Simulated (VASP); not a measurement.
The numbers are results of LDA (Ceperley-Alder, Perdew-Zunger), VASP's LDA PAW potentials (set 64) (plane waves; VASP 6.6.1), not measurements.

A VASP calculation is set up with these files.

INCAR:
```
LWAVE = T
LMAXMIX = 4
SYSTEM = ZnSe
LORBIT = 11   ! lm-projected
LCHARG = F
EDIFF = 1E-6   ! SCF stop (eV)
SIGMA = 0.05
ALGO = Normal   ! blocked Davidson
PREC = Accurate
LREAL = F   ! projection in real space or not
NELM = 100   ! most electronic steps
LASPH = T   ! aspherical one-centre terms
ISIF = 2   ! forces and stress, cell fixed
ISMEAR = 0   ! Gaussian
ENCUT = 400   ! plane-wave cut-off (eV)
```

### KPOINTS
```
kpoints
0
G
4 6 6
```

### POSCAR
```
ZnSe
1
    5.4506140809     0.0000000000     0.0000000000
    0.0000000000     3.8642393327     0.0000000000
    0.0000000000     0.0000000000     4.0160392510
Zn Se
2 2
Direct
  0.0037625779   0.0000000000   0.0000000000
  0.5037625779   0.5000000000   0.5000000000
  0.2462374221   0.0000000000   0.5000000000
  0.7462374221   0.5000000000   0.0000000000
```

### KPOINTS_OPT
```
k-points along high-symmetry lines
15
Line-mode
Reciprocal
  0.000000   0.000000   0.000000 ! GAMMA
  0.500000   0.500000   0.000000 ! S

  0.000000   0.000000   0.000000 ! GAMMA
  0.000000   0.000000   0.500000 ! Z

  0.000000   0.000000   0.000000 ! GAMMA
  0.500000   0.000000   0.000000 ! X

  0.000000   0.000000   0.000000 ! GAMMA
  0.000000   0.500000   0.000000 ! Y

  0.000000   0.000000   0.000000 ! GAMMA
  0.500000   0.000000   0.500000 ! U

  0.000000   0.000000   0.000000 ! GAMMA
  0.000000   0.500000   0.500000 ! T

  0.500000   0.500000   0.000000 ! S
  0.500000   0.500000   0.500000 ! R

  0.000000   0.000000   0.500000 ! Z
  0.500000   0.500000   0.500000 ! R
```

POTCAR, in this order: Zn Se (LDA.64 set). Program: vasp_std.

What VASP printed:

**OSZICAR**
```
       N       E                     dE             d eps       ncg     rms          rms(c)
DAV:   1     0.206792986576E+03    0.20679E+03   -0.15299E+04  2112   0.162E+03
DAV:   2     0.219731449968E+01   -0.20460E+03   -0.19967E+03  2226   0.332E+02
DAV:   3    -0.150517250502E+02   -0.17249E+02   -0.17161E+02  2526   0.103E+02
DAV:   4    -0.153390965971E+02   -0.28737E+00   -0.28724E+00  2384   0.137E+01
DAV:   5    -0.153416897148E+02   -0.25931E-02   -0.25929E-02  2516   0.123E+00    0.814E+00
DAV:   6    -0.147423428224E+02    0.59935E+00   -0.15853E+00  2774   0.376E+01    0.600E+00
DAV:   7    -0.147183916234E+02    0.23951E-01   -0.10778E+00  2184   0.661E+00    0.215E+00
DAV:   8    -0.147087099958E+02    0.96816E-02   -0.28734E-02  2766   0.231E+00    0.673E-01
DAV:   9    -0.147070467490E+02    0.16632E-02   -0.87429E-03  2808   0.153E+00    0.112E-01
DAV:  10    -0.147070403243E+02    0.64247E-05   -0.39772E-04  2708   0.327E-01    0.679E-02
DAV:  11    -0.147070557594E+02   -0.15435E-04   -0.93670E-05  3058   0.112E-01    0.904E-03
DAV:  12    -0.147070546155E+02    0.11440E-05   -0.18655E-05  2798   0.908E-02    0.363E-03
DAV:  13    -0.147070547536E+02   -0.13815E-06   -0.15475E-06  1394   0.179E-02
   1 F= -.14707055E+02 E0= -.14707055E+02  d E =-.627062E-14
       N       E                     dE             ncg
       N       E                     dE             ncg
       N       E                     dE             ncg
```

File OUTCAR:
```
------------------------ aborting loop because EDIFF is reached ----------------------------------------
  FORCE on cell =-STRESS in cart. coord.  units (eV):
  Direction    XX          YY          ZZ          XY          YZ          ZX
  --------------------------------------------------------------------------------------
  Total        1.0840964      1.5943364     -0.1548504      0.0000000      0.0000000      0.0000000
  in kB       20.5338833     30.1983452     -2.9330233      0.0000000      0.0000000      0.0000000
  external PRESSURE =      15.9330684 kB  Pullay stress =       0.0000000 kB
  volume of cell :       84.59
      direct lattice vectors                 reciprocal lattice vectors
     5.450614081  0.000000000  0.000000000     0.183465566  0.000000000  0.000000000
     0.000000000  3.864239333  0.000000000     0.000000000  0.258783143  0.000000000
     0.000000000  0.000000000  4.016039251     0.000000000  0.000000000  0.249001550
  FREE ENERGIE OF THE ION-ELECTRON SYSTEM (eV)
  ---------------------------------------------------
  free  energy   TOTEN  =       -14.7070547536 eV

  energy  without entropy=      -14.7070547536  energy(sigma->0) =      -14.70705475

 total charge

# of ion       s       p       d       tot
------------------------------------------
    1        0.563   0.514   9.790  10.868
    2        0.563   0.514   9.790  10.868
    3        1.439   2.455   0.037   3.931
    4        1.439   2.455   0.037   3.931
--------------------------------------------------
tot          4.004   5.938  19.655  29.598
```
(Selected blocks of OUTCAR.)

The compound is ZnSe in the zinc blende structure. This is a bulk cell without surfaces, strained as in a (110) film: the in-plane strain is -2 % along a and -2 % along b, and c is the film's normal.
